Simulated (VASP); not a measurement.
A convergence study with VASP on SrF₂ (space group no. 225 when undisturbed): a few settings are varied, all else stays as given below, so the limit is that of these other settings. One atom is moved off its site, so that forces are finite.

```xyz
3
Lattice="0.0000 2.8855 2.8855 2.8855 0.0000 2.8855 2.8855 2.8855 0.0000" Properties=species:S:1:pos:R:3 pbc="T T T"
Sr     0.0000     0.0000     0.0500
F      1.4427     1.4427     1.4427
F      4.3282     4.3282     4.3282
```

Level of theory: PBE GGA, VASP's PBE PAW potentials (set 64) (plane waves; VASP 6.6.1). The last row used: 400 eV cut-off, 7×7×7 Γ-centred mesh, Fermi-Dirac smearing of 0.020 eV, potentials Sr_sv F.

Gaps are read on the run's mesh, which can miss a band edge.

```json
[
 {"setting": "EDIFF = 1E-01", "E (eV/atom)": "-5.6838", "pressure (GPa)": "-5.18", "largest force (eV/Å)": "0.242", "gap on the mesh (eV)": "6.837", "irreducible k-points": "40"},
 {"setting": "EDIFF = 1E-02", "E (eV/atom)": "-5.6919", "pressure (GPa)": "-4.32", "largest force (eV/Å)": "0.244", "gap on the mesh (eV)": "6.971", "irreducible k-points": "40"},
 {"setting": "EDIFF = 1E-03", "E (eV/atom)": "[?]", "pressure (GPa)": "[?]", "largest force (eV/Å)": "[?]", "gap on the mesh (eV)": "[?]", "irreducible k-points": "40"},
 {"setting": "EDIFF = 1E-04", "E (eV/atom)": "-5.6923", "pressure (GPa)": "-3.75", "largest force (eV/Å)": "0.247", "gap on the mesh (eV)": "7.041", "irreducible k-points": "40"},
 {"setting": "EDIFF = 1E-05", "E (eV/atom)": "-5.6923", "pressure (GPa)": "[?]", "largest force (eV/Å)": "0.247", "gap on the mesh (eV)": "7.041", "irreducible k-points": "40"},
 {"setting": "EDIFF = 1E-06", "E (eV/atom)": "-5.6923", "pressure (GPa)": "-3.77", "largest force (eV/Å)": "0.247", "gap on the mesh (eV)": "7.041", "irreducible k-points": "40"},
 {"setting": "EDIFF = 1E-07", "E (eV/atom)": "-5.6923", "pressure (GPa)": "-3.77", "largest force (eV/Å)": "0.247", "gap on the mesh (eV)": "7.041", "irreducible k-points": "40"},
 {"setting": "EDIFF = 1E-08", "E (eV/atom)": "-5.6923", "pressure (GPa)": "-3.77", "largest force (eV/Å)": "0.247", "gap on the mesh (eV)": "7.041", "irreducible k-points": "40"},
 {"setting": "EDIFF = 1E-10", "E (eV/atom)": "-5.6923", "pressure (GPa)": "-3.77", "largest force (eV/Å)": "0.247", "gap on the mesh (eV)": "7.041", "irreducible k-points": "40"},
 {"setting": "EDIFF = 1E-12", "E (eV/atom)": "-5.6923", "pressure (GPa)": "-3.77", "largest force (eV/Å)": "0.247", "gap on the mesh (eV)": "7.041", "irreducible k-points": "40"}
]
```

Question: Fill in the missing entries.

Answer: 
- EDIFF = 1E-03, E (eV/atom): -5.6922
- EDIFF = 1E-03, pressure (GPa): -3.83
- EDIFF = 1E-03, largest force (eV/Å): 0.246
- EDIFF = 1E-03, gap on the mesh (eV): 7.020
- EDIFF = 1E-05, pressure (GPa): -3.76

Left out are rungs that failed or repeat a setting and relaxations that didn't move; long series are thinned to 24 rows.

The structure is a typed SrF2 crystal (space group no. 225). The cell was not relaxed at this level, it is distorted from the ideal structure.
